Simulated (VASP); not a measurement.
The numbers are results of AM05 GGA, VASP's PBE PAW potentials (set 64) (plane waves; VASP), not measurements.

VASP input:

### INCAR
```
# general
SYSTEM=Na2S
PREC  =Accurate
ENCUT =520
LREAL =.False.
LASPH =.True.

# electronic loop
EDIFF =1E-7
NELM  =100
ALGO  =Normal

# smearing
ISMEAR=-5

# functional
GGA   =AM

# ions
ISIF  =2

# output
LWAVE =.False.
LCHARG=.True.
LORBIT=11
NEDOS =601

# other
LEFG  =.True.
```

POSCAR:
```
Na2S
3.2734290
  0.0000000000   0.9999998549   0.9999998549
  0.9999998549   0.0000000000   0.9999998549
  0.9999998549   0.9999998549   0.0000000000
Na S
2 1
Direct
  0.2500000000   0.2500000000   0.2500000000
  0.7500000000   0.7500000000   0.7500000000
  0.0000000000   1.0000000000   0.0000000000
```

KPOINTS:
```
Automatic
0
gamma
 7 7 7
0 0 0
```

POTCAR, in this order: Na_pv S (PBE.64 set). Program: vasp_std.

What VASP printed:

### OSZICAR
```
       N       E                     dE             d eps       ncg     rms          rms(c)
DAV:   1     0.144889058780E+03    0.14489E+03   -0.10379E+04   560   0.147E+03
DAV:   2     0.149893384258E+01   -0.14339E+03   -0.14126E+03   584   0.362E+02
DAV:   3    -0.104212911340E+02   -0.11920E+02   -0.11872E+02   710   0.102E+02
DAV:   4    -0.106498984539E+02   -0.22861E+00   -0.22836E+00   656   0.150E+01
DAV:   5    -0.106543788912E+02   -0.44804E-02   -0.44802E-02   710   0.215E+00    0.351E+00
DAV:   6    -0.990825980286E+01    0.74612E+00   -0.16828E+00   656   0.768E+00    0.266E+00
DAV:   7    -0.986741079083E+01    0.40849E-01   -0.22006E-01   660   0.256E+00    0.171E+00
DAV:   8    -0.988348052987E+01   -0.16070E-01   -0.24293E-02   566   0.134E+00    0.536E-01
DAV:   9    -0.988352131419E+01   -0.40784E-04   -0.49534E-04   734   0.165E-01    0.585E-01
DAV:  10    -0.988787441980E+01   -0.43531E-02   -0.59059E-03   566   0.400E-01    0.784E-01
DAV:  11    -0.988703979434E+01    0.83463E-03   -0.94287E-04   608   0.178E-01    0.481E-01
DAV:  12    -0.988679505321E+01    0.24474E-03   -0.33191E-04   620   0.936E-02    0.314E-01
DAV:  13    -0.988662485099E+01    0.17020E-03   -0.33713E-04   596   0.939E-02    0.171E-01
DAV:  14    -0.988659301592E+01    0.31835E-04   -0.49434E-05   650   0.438E-02    0.941E-02
DAV:  15    -0.988658234457E+01    0.10671E-04   -0.10919E-05   644   0.168E-02    0.675E-02
DAV:  16    -0.988657633042E+01    0.60142E-05   -0.78339E-06   614   0.131E-02    0.393E-02
DAV:  17    -0.988657456960E+01    0.17608E-05   -0.20970E-06   668   0.645E-03    0.223E-02
DAV:  18    -0.988657376345E+01    0.80615E-06   -0.15250E-06   622   0.580E-03    0.105E-02
DAV:  19    -0.988657363195E+01    0.13150E-06   -0.39190E-07   638   0.304E-03    0.369E-03
DAV:  20    -0.988657362242E+01    0.95326E-08   -0.91212E-08   346   0.155E-03
   1 F= -.98865736E+01 E0= -.98865736E+01  d E =0.000000E+00
```

### OUTCAR
```
------------------------ aborting loop because EDIFF is reached ----------------------------------------
  FORCE on cell =-STRESS in cart. coord.  units (eV):
  Direction    XX          YY          ZZ          XY          YZ          ZX
  --------------------------------------------------------------------------------------
  Total        0.0292454      0.0292454      0.0292454     -0.0000000      0.0000000      0.0000000
  in kB        0.6679278      0.6679278      0.6679278     -0.0000000      0.0000000      0.0000000
  external PRESSURE =       0.6679278 kB  Pullay stress =       0.0000000 kB
  volume of cell :       70.15
      direct lattice vectors                 reciprocal lattice vectors
     0.000000000  3.273428525  3.273428525    -0.152745049  0.152745049  0.152745049
     3.273428525  0.000000000  3.273428525     0.152745049 -0.152745049  0.152745049
     3.273428525  3.273428525  0.000000000     0.152745049  0.152745049 -0.152745049
 POSITION                                       TOTAL-FORCE (eV/Angst)
 -----------------------------------------------------------------------------------
      1.63671      1.63671      1.63671         0.000000      0.000000     -0.000000
      4.91014      4.91014      4.91014        -0.000000     -0.000000      0.000000
      0.00000      0.00000      0.00000         0.000000     -0.000000     -0.000000
 -----------------------------------------------------------------------------------
    total drift:                                0.000000      0.000000      0.000000
  FREE ENERGIE OF THE ION-ELECTRON SYSTEM (eV)
  ---------------------------------------------------
  free  energy   TOTEN  =        -9.8865736224 eV

  energy  without entropy=       -9.8865736224  energy(sigma->0) =       -9.88657362

 total charge

# of ion       s       p       d       tot
------------------------------------------
    1        0.065   5.991   0.000   6.056
    2        0.065   5.991   0.000   6.056
    3        1.303   2.421   0.000   3.724
--------------------------------------------------
tot          1.433  14.403   0.000  15.836

 Electric field gradients after diagonalization (V/A^2)
 (convention: |V_zz| > |V_xx| > |V_yy|)
----------------------------------------------------------------------
 ion       V_xx      V_yy      V_zz     asymmetry (V_yy - V_xx)/ V_zz
----------------------------------------------------------------------
   1      -0.003    -0.003     0.005       0.000
   2      -0.003    -0.003     0.005       0.000
   3       0.000     0.000    -0.000       0.000
```
(Selected blocks of OUTCAR.)

The compound is Na2S in the antifluorite structure. It was relaxed first.
